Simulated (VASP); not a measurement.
Crystal: ScPb.

```
Pb Sc
1.0
     3.52684    0.01379    0.01973
     0.01379    3.82964    0.04345
     0.01973    0.04345    3.62599
Pb Sc
1 1
Direct
  0.07254 0.89838 0.04189
  0.50249 0.43265 0.51128
```

The cell was built by a generator and needn't be a form met in nature.

```yaml
Program: VASP 6.6.1
Task: relaxation of cell and atoms
Functional: PBE
Potentials_or_basis: VASP PAW PBE potentials, release 64 (Pb_d, Sc_sv)
Cutoff: 600 eV
k_mesh: 5 × 5 × 5, shifted
Occupations: gaussian, width 0.0649 eV
Spin: no spin polarisation
```

At the start: pressure 3.3 GPa; volume 24.48 Å³/atom.

Q: How do energy, volume and symmetry change on relaxing?

A: Over 44 steps the energy falls by 137.1 meV/atom and the volume is 25.49 Å³/atom (+4.1 %); space group P-1 (No. 2, to 0.05 Å).

Step by step:
```
step  energy change (eV)  largest force (eV/Å)  pressure (GPa)  volume (Å³)
   1              0.0000                0.9168            3.27        48.97
   3             -0.1015                0.3424           -2.20        52.97
   5             -0.1675                0.1781            0.29        50.35
   7             -0.2129                0.1397            0.88        49.62
   9             -0.2170                0.0521           -0.95        51.05
  11             -0.2207                0.0170           -0.15        50.32
  13             -0.2239                0.0719            0.13        50.05
  15             -0.2266                0.1161            0.36        49.90
  17             -0.2306                0.1158            0.31        50.04
  19             -0.2271                0.1131            0.63        50.48
  21             -0.2373                0.1085            0.32        50.38
  23             -0.2422                0.0410           -0.12        51.17
  25             -0.2491                0.0552           -0.06        50.92
  27             -0.2617                0.0285           -0.11        50.89
  29             -0.2633                0.0167            0.00        50.81
  31             -0.2665                0.0219            1.35        49.91
  33             -0.2682                0.0137            0.89        50.24
  35             -0.2721                0.0269            0.37        50.71
  37             -0.2725                0.0335            0.16        50.91
  39             -0.2740                0.0139           -0.21        51.17
  41             -0.2742                0.0071           -0.08        51.06
  43             -0.2742                0.0041            0.02        50.97
  44             -0.2742                0.0025            0.01        50.97
```

Final structure:
```xyz
2
Lattice="3.4468 -0.2743 0.3342 -0.3641 4.0779 -0.3376 0.3428 -0.2570 3.7029" Properties=species:S:1:pos:R:3 pbc="T T T"
Pb   -0.1950    3.7162   -0.1978
Sc    1.8820    1.4117    1.9889
```

The PBE cell relaxation behind this (2 atoms in its input) needed 14 min of wall time on one MPI rank of AMD EPYC 9R45 (Zen 5). Command: `mpirun -np 1 vasp_std > vasp.out`. The host was shared, so the time is rough.
